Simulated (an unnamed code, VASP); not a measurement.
# Ti12As (Ti(0001)-(r3xr3)R30-As, hcp site) in two plane-wave programs, part 2 of 2

Aim: how closely do two programs agree when they are given the same cell, functional and k mesh? Of the first pair: The structure shown is the start of the unnamed-code relaxation below; VASP solves that cell, so the two are compared at the walk's first step.

VASP 6.6.1 and the unnamed code.

So far: The structure; the unnamed code: relaxation, PBE with D3(BJ); VASP: single point, PBE with D3(BJ), start cell, pair 1.

**4. Differences**

Known differences besides the potentials themselves: the data sets hold 159 valence electrons in the unnamed code (on its default PAW (the set named soft_2) files) and 149 in VASP; the cutoff is 420 eV in the unnamed code and 400 eV in VASP. Total energies have different zeros and are not compared.

Forces on 7 of the 13 atoms, those with the largest forces and the largest differences (eV/Å; atoms numbered as in POSCAR):

```
atom       unnamed x, y, z          VASP x, y, z
 Ti1   0.000, 0.000, 0.668   0.000, 0.000, 0.676
 Ti2   0.000, 0.000, 0.668   0.000, 0.000, 0.676
 Ti3   0.000, 0.000, 0.678   0.000, 0.000, 0.685
Ti10  -0.754, 0.000, 0.376  -0.752, 0.000, 0.369
Ti11  0.377, -0.653, 0.376  0.376, -0.651, 0.369
Ti12   0.377, 0.653, 0.376   0.376, 0.651, 0.369
As13  0.000, 0.000, -2.708  0.000, 0.000, -2.700
```

The forces differ by 3.4 meV/Å r.m.s., which is 0.6 % of the r.m.s. force of 0.549 eV/Å (both taken over all components). Where the cell holds vacuum, a pressure given here is an average over it and none of the material.

**5. The unnamed code: relaxation, PBE with D3(BJ)**

This run makes the geometry at which the two programs are then compared.

The structure compared here is the end of the unnamed-code relaxation.

This is the run of step 2 again, met here at its other cell.

**6. VASP: single point, PBE with D3(BJ), relaxed atoms in a fixed cell, pair 2**

The same cell, functional, mesh and smearing now go to VASP, with its own data sets.

File INCAR:

```
SYSTEM = Ti12As
PREC = Accurate
ENCUT = 400
EDIFF = 1E-06
NELM = 120
ISMEAR = -1
SIGMA = 0.1
LREAL = .FALSE.
ALGO = Normal
GGA = PE
IVDW = 12
NBANDS = 92
LASPH = .TRUE.
LORBIT = 11
LWAVE = .FALSE.
LCHARG = .FALSE.
ISIF = 2
LDIPOL = .TRUE.
IDIPOL = 3
DIPOL = 0.5 0.5 0.47
LVHAR = .TRUE.
GGA_COMPAT = .FALSE.
NELMDL = -8
KPAR = 4
```

File POSCAR:

```
Ti12As
1.0
    5.1095498823      0.0000000000      0.0000000000
    2.5547749412      4.4250000000      0.0000000000
    0.0000000000      0.0000000000     26.3060732419
Ti As
12 1
Direct
    0.0000000000      0.3333333333      0.3231193011
    0.3333333334      0.6666666667      0.3231193011
    0.6666666667      1.0000000000      0.3231193011
    0.9999999984      1.0000000000      0.4121595762
    0.3333333350      0.3333333317      0.4121595762
    0.6666666667      0.6666666683      0.4121595762
    0.0000000000      0.3333333333      0.5002503971
    0.3333333334      0.6666666667      0.5002503971
    0.6666666667      1.0000000000      0.4978631567
    0.9886963179      1.0000000000      0.5833548621
    0.3446370155      0.3220296512      0.5833548621
    0.6666666667      0.6779703488      0.5833548621
    0.6666666667      1.0000000000      0.6564982743
```

File KPOINTS:

```
Automatic mesh
0
Gamma
6 6 1
0 0 0
```

The projector-augmented-wave data sets are Ti_sv and As (PBE family, release 64).

Launch:

```
> mpirun -np 4 vasp_std
```

Numbers of over 12 decimals in the logs are rounded to 6 here.

Output:

```text
[... set-up lines as in an earlier step ...]
 entering main loop
       N       E                     dE             d eps       ncg     rms          rms(c)
DAV:   1     0.172934616137E+04    0.17293E+04   -0.72025E+04  1560   0.138E+03
DAV:   2     0.151554191873E+03   -0.15778E+04   -0.15417E+04  1372   0.486E+02
DAV:   3    -0.601463841323E+02   -0.21170E+03   -0.20545E+03  2056   0.160E+02
DAV:   4    -0.106449695347E+03   -0.46303E+02   -0.45781E+02  1872   0.595E+01
[...]
DAV:  43    -0.952046996849E+02   -0.16826E-05   -0.47755E-07   744   0.603E-03    0.500E-03
DAV:  44    -0.952047007084E+02   -0.10235E-05   -0.88853E-07   888   0.503E-03    0.260E-03
DAV:  45    -0.952047008462E+02   -0.13781E-06   -0.26040E-07   728   0.242E-03
   1 F= -.10105779E+03 E0= -.10073161E+03  d E =-.652365E+00
```

OUTCAR, selected parts (step 6):

```text
 Edisp (eV)   -5.85309

  Total     -10.05664   -10.05664    -5.94115    -0.00000     0.00000    -0.00000
  in kB     -27.09016   -27.09016   -16.00402    -0.00000     0.00000    -0.00000
  external pressure =      -23.39 kB  Pullay stress =        0.00 kB

 POSITION                                       TOTAL-FORCE (eV/Angst)
 -----------------------------------------------------------------------------------
      0.85159      1.47500      8.50000        -0.000000      0.000000      0.687527
      3.40637      2.95000      8.50000        -0.000000      0.000000      0.687527
      3.40637      0.00000      8.50000        -0.000000      0.000000      0.650038
      5.10955      0.00000     10.84230         0.132949      0.000000     -0.667493
      2.55477      1.47500     10.84230        -0.066474      0.115137     -0.667493
      5.10955      2.95000     10.84230        -0.066474     -0.115137     -0.667493
      0.85159      1.47500     13.15962        -0.000000      0.000000     -0.006565
      3.40637      2.95000     13.15962        -0.000000      0.000000     -0.006565
      3.40637      0.00000     13.09682        -0.000000      0.000000     -0.003410
      5.05179      0.00000     15.34578         0.010935      0.000000     -0.009578
      2.58365      1.42498     15.34578        -0.005467      0.009470     -0.009578
      5.13843      3.00002     15.34578        -0.005467     -0.009470     -0.009578
      3.40637      0.00000     17.26989        -0.000000      0.000000      0.022656
 -----------------------------------------------------------------------------------
    total drift:                               -0.000000      0.000000     -0.005599

  FREE ENERGIE OF THE ION-ELECTRON SYSTEM (eV)
  ---------------------------------------------------
  free  energy   TOTEN  =      -101.0577924211 eV

  energy  without entropy=     -100.4054274816  energy(sigma->0) =     -100.73160995

[... 2 parts as in an earlier step ...]

[... 1 further part left out ...]
[key lines of the parts left out:]
E-fermi :   0.2834
```

**7. Comparison**

What differs besides the data sets and the points named for the pairs above, as far as they apply: the data sets hold 159 valence electrons in the unnamed code (on its default PAW (the set named soft_2) files) and 149 in VASP. Total energies have different zeros and are not compared.

The two programs side by side:

```
                                   quantity  unnamed  VASP  difference
 work function, lower of the two faces (eV)    4.41  4.41        0.00
work function, higher of the two faces (eV)    5.07  5.07        0.00
```

Forces on 9 of the 13 atoms, those with the largest forces and the largest differences (eV/Å; atoms numbered as in POSCAR):

```
atom         unnamed x, y, z            VASP x, y, z
 Ti1     0.000, 0.000, 0.680     0.000, 0.000, 0.688
 Ti2     0.000, 0.000, 0.680     0.000, 0.000, 0.688
 Ti3     0.000, 0.000, 0.642     0.000, 0.000, 0.650
 Ti4    0.133, 0.000, -0.668    0.133, 0.000, -0.667
 Ti5   -0.067, 0.115, -0.668   -0.066, 0.115, -0.667
 Ti6  -0.067, -0.115, -0.668  -0.066, -0.115, -0.667
Ti10     0.002, 0.000, 0.001    0.011, 0.000, -0.010
Ti11    -0.001, 0.002, 0.001   -0.005, 0.009, -0.010
As13    0.000, 0.000, -0.005     0.000, 0.000, 0.023
```

The forces differ by 6.7 meV/Å r.m.s., which is 2.5 % of the r.m.s. force of 0.266 eV/Å (both taken over all components). Where the cell holds vacuum, a pressure given here is an average over it and none of the material.

**8. VASP: single point, PBE with D3(BJ), pair 3**

A single point takes one fixed geometry, so differences don't come from the geometry; what else differs is listed under the comparison.

INCAR: that of step 6 with these lines changed.

```diff
@@ -6,3 +6,3 @@
 ISMEAR = -1
-SIGMA = 0.1
+SIGMA = 0.05
 LREAL = .FALSE.
```

POSCAR is that of step 6.

File KPOINTS:

```
Automatic mesh
0
Gamma
12 12 1
0 0 0
```

Launch:

```
> mpirun -np 4 vasp_std
```

Output:

```text
[... set-up lines as in an earlier step ...]
 entering main loop
       N       E                     dE             d eps       ncg     rms          rms(c)
DAV:   1     0.172715057961E+04    0.17272E+04   -0.72191E+04  4280   0.138E+03
DAV:   2     0.148940213869E+03   -0.15782E+04   -0.15431E+04  3740   0.486E+02
DAV:   3    -0.603555443910E+02   -0.20930E+03   -0.20375E+03  5536   0.159E+02
DAV:   4    -0.106362058539E+03   -0.46007E+02   -0.45500E+02  5056   0.592E+01
[...]
DAV:  40    -0.949581791704E+02   -0.16221E-05   -0.26643E-07  2096   0.325E-03    0.793E-04
DAV:  41    -0.949581806655E+02   -0.14952E-05   -0.13872E-07  2008   0.162E-03    0.499E-04
DAV:  42    -0.949581816094E+02   -0.94388E-06   -0.89685E-08  1976   0.112E-03
   1 F= -.10081127E+03 E0= -.10072743E+03  d E =-.167695E+00
```

From OUTCAR (step 8):

```text
 Edisp (eV)   -5.85309

  Total     -10.21366   -10.21366    -6.42549    -0.00000     0.00000     0.00000
  in kB     -27.51314   -27.51314   -17.30871    -0.00000     0.00000     0.00000
  external pressure =      -24.11 kB  Pullay stress =        0.00 kB

 POSITION                                       TOTAL-FORCE (eV/Angst)
 -----------------------------------------------------------------------------------
      0.85159      1.47500      8.50000        -0.000000     -0.000000      0.730507
      3.40637      2.95000      8.50000        -0.000000     -0.000000      0.730507
      3.40637      0.00000      8.50000        -0.000000     -0.000000      0.703023
      5.10955      0.00000     10.84230         0.151430     -0.000000     -0.717950
      2.55477      1.47500     10.84230        -0.075715      0.131142     -0.717950
      5.10955      2.95000     10.84230        -0.075715     -0.131142     -0.717950
      0.85159      1.47500     13.15962        -0.000000     -0.000000      0.031866
      3.40637      2.95000     13.15962        -0.000000     -0.000000      0.031866
      3.40637      0.00000     13.09682        -0.000000     -0.000000      0.022679
      5.05179      0.00000     15.34578         0.000646     -0.000000     -0.041523
      2.58365      1.42498     15.34578        -0.000323      0.000560     -0.041523
      5.13843      3.00002     15.34578        -0.000323     -0.000560     -0.041523
      3.40637      0.00000     17.26989        -0.000000     -0.000000      0.027971
 -----------------------------------------------------------------------------------
    total drift:                               -0.000000      0.000000     -0.005454

  FREE ENERGIE OF THE ION-ELECTRON SYSTEM (eV)
  ---------------------------------------------------
  free  energy   TOTEN  =      -100.8112731843 eV

  energy  without entropy=     -100.6435785922  energy(sigma->0) =     -100.72742589

[... 1 part as in an earlier step ...]

[... 2 further parts left out ...]
[key lines of the parts left out:]
E-fermi :   0.2899
```

**9. The unnamed code: single point, PBE with D3(BJ), pair 3**

The same cell, functional, mesh and smearing now go to the unnamed code, which takes its cutoff from its data sets.

The cell is taken from a series of runs on this material, whose earlier steps may have relaxed, scaled, displaced or heated it; both programs get it as it stands.

File input.yaml:

```yaml
crystal:
  lattice:
    - [5.1095498823, 0.0, 0.0]
    - [2.5547749412, 4.425, 0.0]
    - [0.0, 0.0, 26.3060732419]
  atoms:
    - { symbol: Ti, position: [0.0, 0.3333333333, 0.3231193011] }
    - { symbol: Ti, position: [0.3333333333, 0.6666666667, 0.3231193011] }
    - { symbol: Ti, position: [0.6666666667, 0.0, 0.3231193011] }
    - { symbol: Ti, position: [-1.7e-09, 0.0, 0.4121595762] }
    - { symbol: Ti, position: [0.333333335, 0.3333333317, 0.4121595762] }
    - { symbol: Ti, position: [0.6666666667, 0.6666666683, 0.4121595762] }
    - { symbol: Ti, position: [0.0, 0.3333333333, 0.5002503971] }
    - { symbol: Ti, position: [0.3333333333, 0.6666666667, 0.5002503971] }
    - { symbol: Ti, position: [0.6666666667, 0.0, 0.4978631567] }
    - { symbol: Ti, position: [-0.0113036821, 0.0, 0.5833548621] }
    - { symbol: Ti, position: [0.3446370154, 0.3220296512, 0.5833548621] }
    - { symbol: Ti, position: [0.6666666667, 0.6779703488, 0.5833548621] }
    - { symbol: As, position: [0.6666666667, 1.0, 0.6564982743] }
kpoints:
  mp_grid: { grid: [12, 12, 1] }
hamiltonian:
  xc: pbe
  dispersion: d3bj
scf:
  occupations: { method: fermi_dirac, width: 0.05 }
  convergence: { dr2_threshold: 1.0e-09 }
  n_extra_bands: 26
efield:
  axis: 3
  dipole_correction: true
  ramp_position: 0.97
  ramp_width: 0.06
output:
  band_densities:
    - { e_range: [-0.3, 0] }
    - { e_range: [-1.0, 0] }
    - { e_range: [-2.0, 0] }
    - { e_range: [0, 0.3] }
    - { e_range: [0, 1.0] }
    - { e_range: [0, 2.0] }
    - { e_range: [-2.0, -1.8] }
    - { e_range: [-1.8, -1.6] }
    - { e_range: [-1.6, -1.4] }
    - { e_range: [-1.4, -1.2] }
    - { e_range: [-1.2, -1.0] }
    - { e_range: [-1.0, -0.8] }
    - { e_range: [-0.8, -0.6] }
    - { e_range: [-0.6, -0.4] }
    - { e_range: [-0.4, -0.2] }
    - { e_range: [-0.2, 0.0] }
    - { e_range: [0.0, 0.2] }
    - { e_range: [0.2, 0.4] }
    - { e_range: [0.4, 0.6] }
    - { e_range: [0.6, 0.8] }
    - { e_range: [0.8, 1.0] }
    - { e_range: [1.0, 1.2] }
    - { e_range: [1.2, 1.4] }
    - { e_range: [1.4, 1.6] }
    - { e_range: [1.6, 1.8] }
    - { e_range: [1.8, 2.0] }
  band_residual_tolerance: 0.0001
  dos: { projected: true, e_range: [-5, 4] }
  write_potential: true
  write_density: true
  volumetric_format: npy
```

Launch:

```
> dft run input.yaml --threads 4 --pin off --max-ram 6144MiB --backend cpu --events-out ev --progress --plain --runs-dir out
```

Output:

```text
[...]
Crystal: 13 atoms, lattice volume = 594.774 Å³
Basis set: ecut = 420 eV, 11685 PW (Γ)
Bands: 106, of which v1, the nominal top of the filled ones, is band 80 counted from 1 (79 counted from 0)
Symmetry: 6 space group operations
[...]
k-points: 19 of 144 (time reversal used)
[...]
e_range: [1.2, 1.4]                           5.125000             2.4e-6           0
  e_range: [1.4, 1.6]                           2.819444             3.5e-6           0
  e_range: [1.6, 1.8]                           3.791667             3.8e-6           0
  e_range: [1.8, 2]                             3.583333             4.2e-6           0
[key lines of the parts left out:]
SCF converged after 12 iterations
Free energy (F): -34854.317542 eV
Fermi energy:    2.229119 eV
Dipole field:    D = -0.022463 V/Å  (p = -0.073835 e·Å, saw-weighted, corrected)
Work function:   Φ+ = 5.0388 eV   Φ− = 4.4478 eV
```

Wall time 2.2 min (4 threads of Arm Neoverse V1, shared host); peak memory 2.4 GiB.

**10. Comparison**

What differs besides the data sets and the points named for the pairs above, as far as they apply: the data sets hold 159 valence electrons in the unnamed code (on its default PAW (the set named soft_2) files) and 149 in VASP. Total energies have different zeros and are not compared.

Both answers:

```
                                   quantity  unnamed  VASP  difference
 work function, lower of the two faces (eV)    4.45  4.45        0.00
work function, higher of the two faces (eV)    5.04  5.04        0.00
```

Where the cell holds vacuum, a pressure given here is an average over it and none of the material.

**11. Outcome**

| Item | Value |
| --- | --- |
| r.m.s. force difference (single point, PBE with D3(BJ), start cell, pair 1) | 0.61 % of the r.m.s. force |
| r.m.s. force difference (single point, PBE with D3(BJ), relaxed atoms in a fixed cell, pair 2) | 2.5 % of the r.m.s. force |
| difference in work function, lower of the two faces (single point, PBE with D3(BJ), pair 3) | 0.0017 eV |

The r.m.s. force difference is 2.5 % of the r.m.s. force (single point, PBE with D3(BJ), relaxed atoms in a fixed cell, pair 2), within the 3 % picked in this series as the mark of a large difference. The data sets hold unlike numbers of valence electrons (159 in the unnamed code and 149 in VASP), so part of the differences may come from the potentials. Pairs 2 and 3 hold one cell, so they aren't independent. How closely two codes agree says nothing of how well the functional describes the real material.

[Lines on the potential files, build, host, timing and source positions are cut from VASP's logs without a mark.]

[Logs are printed without paths, hosts, clocks, repeated set-up lines and the standing remarks that a program may print on its own settings, such as how far it seeks lower states.]

[Hosts, paths, dates, database ids (printed as entryN), source tags and the programs' standing remarks are cut or masked in the printed files.]

[VASP runs that did not converge can be left out without a line of their own.]
